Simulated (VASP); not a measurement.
Level of theory: PBEsol GGA, VASP's PBE PAW potentials (set 64) (plane waves; VASP 6.6.1).

The input files of a VASP run:

### INCAR
```
ALGO  =  Normal
DIPOL  =  0.5 0.5 0.5
EDIFF  =  1E-6
ENCUT  =  450
GGA  =  PS
IDIPOL  =  3
ISMEAR  =  1
LASPH  =  .TRUE.
LCHARG  =  .FALSE.
LDIPOL  =  .TRUE.
LORBIT  =  11
LREAL  =  .FALSE.
LVHAR  =  .TRUE.
LWAVE  =  .FALSE.
NELM  =  100
NELMIN  =  4
PREC  =  Normal
SIGMA  =  0.1
SYSTEM  =  C(100) slab
```

**KPOINTS**
```
Automatic mesh
0
Gamma
11 11 1
0 0 0
```

POSCAR:
```
C(100) slab
2.5147970
  1.0000000791   0.0000000000   0.0000000000
  0.0000000000   1.0000000791   0.0000000000
  0.0000000000   0.0000000000  10.1897123726
C
12
Cart
  0.2500000198   0.5000000395   3.1802780161
  0.2500000198   0.0000000000   3.4930308621
  0.7500000593   0.0000000000   3.8600305931
  0.7500000593   0.5000000395   4.2093315519
  0.2500000198   0.5000000395   4.5646135998
  0.2500000198   0.0000000000   4.9177338381
  0.7500000593   0.0000000000   5.2719785346
  0.7500000593   0.5000000395   5.6250987728
  0.2500000198   0.5000000395   5.9803808207
  0.2500000198   0.0000000000   6.3296817795
  0.7500000593   0.0000000000   6.6966815106
  0.7500000593   0.5000000395   7.0094343565
```

POTCAR, in this order: C (PBE.64 set). Program: vasp_std. Read from the step before: WAVECAR.

The run wrote:

OUTCAR:
```
 ion  position               nearest neighbor table
   1  0.250  0.500  0.312-   2 1.48   2 1.48
   2  0.250  0.000  0.343-   1 1.48   1 1.48   3 1.56   3 1.56
   3  0.750  0.000  0.379-   4 1.53   4 1.53   2 1.56   2 1.56
   4  0.750  0.500  0.413-   3 1.53   3 1.53   5 1.54   5 1.54
   5  0.250  0.500  0.448-   6 1.54   6 1.54   4 1.54   4 1.54
   6  0.250  0.000  0.483-   5 1.54   5 1.54   7 1.54   7 1.54
   7  0.750  0.000  0.517-   8 1.54   8 1.54   6 1.54   6 1.54
   8  0.750  0.500  0.552-   7 1.54   7 1.54   9 1.54   9 1.54
   9  0.250  0.500  0.587-  10 1.53  10 1.53   8 1.54   8 1.54
  10  0.250  0.000  0.621-   9 1.53   9 1.53  11 1.56  11 1.56
  11  0.750  0.000  0.657-  12 1.48  12 1.48  10 1.56  10 1.56
  12  0.750  0.500  0.688-  11 1.48  11 1.48
  LATTYP: Found a simple tetragonal cell.
 ALAT       =     2.5147971988
 C/A-ratio  =    10.1897115671
 Subroutine PRICEL returns:
 Original cell was already a primitive cell.
 Subroutine GETGRP returns: Found  8 space group operations
The static configuration has the point symmetry C_2h.
 The point group associated with its full space group is D_2h.
The dynamic configuration has the point symmetry C_2h.
 Subroutine INISYM returns: Found  8 space group operations
 Subroutine IBZKPT returns following result:
 Found     36 irreducible k-points:
...
```

### OSZICAR
```
       N       E                     dE             d eps       ncg     rms          rms(c)
DAV:   1    -0.108481343212E+03   -0.10848E+03   -0.18445E-06  2076   0.117E-02    0.890E-04
DAV:   2    -0.108481343174E+03    0.38793E-07   -0.39479E-07  1648   0.549E-03    0.471E-04
DAV:   3    -0.108481343159E+03    0.14502E-07   -0.10431E-07  1515   0.338E-03    0.305E-04
DAV:   4    -0.108481343165E+03   -0.56993E-08   -0.84631E-08  1410   0.202E-03
   1 F= -.10848134E+03 E0= -.10848164E+03  d E =0.876448E-03
```

**OUTCAR**
```
------------------------ aborting loop because EDIFF is reached ----------------------------------------
  FORCE on cell =-STRESS in cart. coord.  units (eV):
  Direction    XX          YY          ZZ          XY          YZ          ZX
  --------------------------------------------------------------------------------------
  Total       -8.2047324     -0.4254717     -0.4903199      0.0000000      0.0000000      0.0000000
  in kB      -81.1155672     -4.2063991     -4.8475166      0.0000000      0.0000000      0.0000000
  external PRESSURE =     -30.0564943 kB  Pullay stress =       0.0000000 kB
  volume of cell :      162.06
      direct lattice vectors                 reciprocal lattice vectors
     2.514797199  0.000000000  0.000000000     0.397646379  0.000000000  0.000000000
     0.000000000  2.514797199  0.000000000     0.000000000  0.397646379  0.000000000
     0.000000000  0.000000000 25.625058106     0.000000000  0.000000000  0.039024302
 POSITION                                       TOTAL-FORCE (eV/Angst)
 -----------------------------------------------------------------------------------
      0.62870      1.25740      7.99775         0.000000      0.000000     -0.003044
      0.62870      0.00000      8.78426         0.000000      0.000000     -0.002303
      1.88610      0.00000      9.70719         0.000000      0.000000      0.009512
      1.88610      1.25740     10.58561         0.000000      0.000000      0.006493
      0.62870      1.25740     11.47908         0.000000     -0.000000     -0.005171
      0.62870      0.00000     12.36710        -0.000000      0.000000     -0.004137
      1.88610      0.00000     13.25796         0.000000      0.000000      0.004137
      1.88610      1.25740     14.14598         0.000000      0.000000      0.005171
      0.62870      1.25740     15.03944        -0.000000     -0.000000     -0.006493
      0.62870      0.00000     15.91786        -0.000000      0.000000     -0.009512
      1.88610      0.00000     16.84079         0.000000      0.000000      0.002303
      1.88610      1.25740     17.62730         0.000000      0.000000      0.003044
 -----------------------------------------------------------------------------------
    total drift:                                0.000000     -0.000000     -0.000000
  FREE ENERGIE OF THE ION-ELECTRON SYSTEM (eV)
  ---------------------------------------------------
  free  energy   TOTEN  =      -108.4813431649 eV

  energy  without entropy=     -108.4822196124  energy(sigma->0) =     -108.48163531

 total charge

# of ion       s       p       d       tot
------------------------------------------
    1        0.873   1.456   0.000   2.329
    2        0.834   1.754   0.000   2.588
    3        0.834   1.717   0.000   2.551
    4        0.829   1.751   0.000   2.581
    5        0.829   1.747   0.000   2.575
    6        0.828   1.751   0.000   2.578
    7        0.828   1.751   0.000   2.578
    8        0.829   1.747   0.000   2.575
    9        0.829   1.751   0.000   2.581
   10        0.834   1.717   0.000   2.551
   11        0.834   1.754   0.000   2.588
   12        0.873   1.456   0.000   2.329
--------------------------------------------------
tot         10.054  20.352   0.000  30.405
```
(Selected blocks of OUTCAR.)

OUTCAR:
```
 val. band max:       -0.0818201552   @ k =   0.0000   0.0000   0.0000

 cond. band min:      -0.0215358737   @ k =   0.0000   0.0909   0.0000


 Fermi energy:        -0.0418292541

 k-point     1 :       0.0000    0.0000    0.0000
  band No.  band energies     occupation
      1     -21.8386      2.00000
      2     -21.0429      2.00000
      3     -19.8538      2.00000
      4     -18.2671      2.00000
      5     -16.2809      2.00000
      6     -13.9130      2.00000
      7     -11.3053      2.00000
      8      -8.6820      2.00000
      9      -6.6677      2.00000
     10      -6.5625      2.00000
     11      -6.1489      2.00000
     12      -6.0568      2.00000
     13      -5.7329      2.00000
     14      -5.1195      2.00000
     15      -4.5583      2.00000
     16      -3.8683      2.00000
     17      -3.8049      2.00000
     18      -3.1007      2.00000
     19      -2.3974      2.00000
     20      -1.8147      2.00000
     21      -1.5105      2.00000
     22      -1.0519      2.00000
     23      -0.0818      1.62058
     24       0.1283     -0.03700
     25       3.2001      0.00000
     26       3.6836      0.00000
     27       3.7804      0.00000
     28       3.7973      0.00000
     29       4.4081      0.00000
     30       4.4486      0.00000
     31       4.9950      0.00000

 k-point     2 :       0.0909    0.0000    0.0000
  band No.  band energies     occupation
      1     -21.6852      2.00000
      2     -20.8910      2.00000
      3     -19.7050      2.00000
      4     -18.1247      2.00000
      5     -16.1514      2.00000
      6     -13.8319      2.00000
      7     -11.2205      2.00000
      8      -8.7664      2.00000
      9      -7.2032      2.00000
     10      -6.9830      2.00000
     11      -6.5424      2.00000
     12      -5.9438      2.00000
     13      -5.6674      2.00000
     14      -5.6213      2.00000
     15      -5.0270      2.00000
     16      -4.0675      2.00000
     17      -3.8083      2.00000
...
```

At this cut-off the stress carries a Pulay error, which pulls relaxed volumes low.

The cell is a thin slab with vacuum, built from C (diamond): (100) face, unreconstructed (1×1) and run without spin polarisation. The clean surface really reconstructs to 2×1 rows of dimers, which this cell can't hold, so the metallic bands and the stress here are those of the undimerised face.
